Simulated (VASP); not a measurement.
Here is the system:

```
Al2Au
1.0
    0.00000     3.08848     3.02792
    3.08848     0.00000     3.02792
    3.08848     3.08848     0.00000
Al Au
2 1
Direct
  0.25000   0.25000   0.25000
  0.75000   0.75000   0.75000
  0.00000   0.00000   0.00000
```

Computed with PBE GGA, VASP's PBE PAW potentials (set 64) (plane waves; VASP). Numerical set-up: 480 eV cut-off, 8×8×8 Γ-centred mesh, first-order Methfessel-Paxton smearing of 0.10 eV, potentials Al Au.

### Question
Give the stress tensor in GPa (positive for a compressed cell).

### Answer

```
-3.88   0.00   0.00
 0.00  -3.88   0.00
 0.00   0.00  -3.53
```
The pressure is its mean diagonal, -3.76 GPa.

The compound is AuAl2 in the fluorite structure. This cell was strained or had an atom moved on purpose. The electron count is odd and the run is not spin-polarised, which forces a metal.
